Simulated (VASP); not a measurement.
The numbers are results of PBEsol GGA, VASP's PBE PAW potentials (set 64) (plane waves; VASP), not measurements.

VASP input:

File KPOINTS:
```
k-points along high-symmetry lines
10
Line-mode
Reciprocal
  0.000000   0.000000   0.000000 ! GAMMA
  0.500000  -0.000000   0.000000 ! M

  0.500000  -0.000000   0.000000 ! M
  0.333333   0.333333   0.000000 ! K

  0.333333   0.333333   0.000000 ! K
  0.000000   0.000000   0.000000 ! GAMMA

  0.000000   0.000000   0.000000 ! GAMMA
  0.000000   0.000000   0.500000 ! A

  0.000000   0.000000   0.500000 ! A
  0.500000  -0.000000   0.500000 ! L

  0.500000  -0.000000   0.500000 ! L
  0.333333   0.333333   0.500000 ! H

  0.333333   0.333333   0.500000 ! H
  0.000000   0.000000   0.500000 ! A

  0.500000  -0.000000   0.500000 ! L
  0.500000  -0.000000   0.000000 ! M

  0.333333   0.333333   0.500000 ! H
  0.333333   0.333333   0.000000 ! K
```

File POSCAR:
```
SnS2
1.0
  1.8255565787  -3.1619570227   0.0000000000
  1.8255565787   3.1619570227   0.0000000000
  0.0000000000   0.0000000000   6.0440694758
Sn S
1 2
Cartesian
  0.0000000000   0.0000000000   0.0000000000
  1.8255565787   1.0539877822   1.4735052464
  1.8255565787  -1.0539877822   4.5705642294
```

**INCAR**
```
ALGO = Normal
EDIFF = 1E-7
ENCUT = 400
GGA = PS
ICHARG = 11
ISMEAR = 0
LASPH = T
LCHARG = F
LMAXMIX = 4
LORBIT = 11
LREAL = F
LWAVE = F
NELM = 100
PREC = Accurate
SIGMA = 0.05
SYSTEM = SnS2
```

POTCAR, in this order: Sn_d S (PBE.64 set). Program: vasp_std. Read from the step before: CHGCAR.

The resulting files:

File OSZICAR:
```
       N       E                     dE             d eps       ncg     rms          rms(c)
DAV:   1     0.179978394190E+03    0.17998E+03   -0.11193E+04  3112   0.154E+03
DAV:   2     0.547208767743E+01   -0.17451E+03   -0.17134E+03  3446   0.362E+02
DAV:   3    -0.126900172754E+02   -0.18162E+02   -0.17574E+02  3839   0.114E+02
DAV:   4    -0.132614671815E+02   -0.57145E+00   -0.57026E+00  3957   0.213E+01
DAV:   5    -0.132770323554E+02   -0.15565E-01   -0.15562E-01  4552   0.340E+00
DAV:   6    -0.132772822079E+02   -0.24985E-03   -0.24985E-03  4154   0.351E-01
DAV:   7    -0.132772880554E+02   -0.58475E-05   -0.58475E-05  4694   0.519E-02
DAV:   8    -0.132772881071E+02   -0.51683E-07   -0.51671E-07  4145   0.488E-03
   1 F= -.13277288E+02 E0= -.13277288E+02  d E =-.901043E-14
```

### OUTCAR
```
 val. band max:        4.2105374853   @ k =   0.1111   0.1111   0.0000

 cond. band min:       5.6439094114   @ k =   0.5000   0.0000   0.3333



 k-point     1 :       0.0000    0.0000    0.0000
  band No.  band energies     occupation
      1     -16.5279      2.00000
      2     -16.5279      2.00000
      3     -16.4848      2.00000
      4     -16.4565      2.00000
      5     -16.4565      2.00000
      6      -9.4586      2.00000
      7      -7.4447      2.00000
      8      -1.2853      2.00000
      9       3.6780      2.00000
     10       3.6780      2.00000
     11       3.9904      2.00000
     12       3.9904      2.00000
     13       4.1695      2.00000
     14       6.1779      0.00000
     15       7.8592      0.00000
     16       9.6509      0.00000
     17       9.6509      0.00000

 k-point     2 :       0.0556    0.0000    0.0000
  band No.  band energies     occupation
      1     -16.5298      2.00000
      2     -16.5259      2.00000
      3     -16.4833      2.00000
      4     -16.4579      2.00000
      5     -16.4564      2.00000
      6      -9.4237      2.00000
      7      -7.4195      2.00000
      8      -1.2761      2.00000
      9       3.3103      2.00000
     10       3.5290      2.00000
     11       3.8637      2.00000
     12       4.0701      2.00000
     13       4.1776      2.00000
     14       6.4139      0.00000
     15       8.0660      0.00000
     16       9.5323      0.00000
     17       9.7233      0.00000

 k-point     3 :       0.1111    0.0000    0.0000
  band No.  band energies     occupation
      1     -16.5357      2.00000
      2     -16.5204      2.00000
      3     -16.4791      2.00000
      4     -16.4615      2.00000
      5     -16.4559      2.00000
      6      -9.3195      2.00000
      7      -7.3464      2.00000
      8      -1.2565      2.00000
      9       2.5929      2.00000
     10       3.2481      2.00000
     11       3.4591      2.00000
     12       4.1572      2.00000
...
```

The density is held fixed in this step, so its total energy and stress have no physical meaning. Without a dispersion term in the relaxation, distances and binding between the weakly bound layers, chains or molecules are unreliable, and so is what depends on them. Unless said otherwise, spin-orbit coupling is left out, though it shifts the bands of the heavy elements here.

The compound is SnS2 in the 1T layered structure. It was relaxed first.
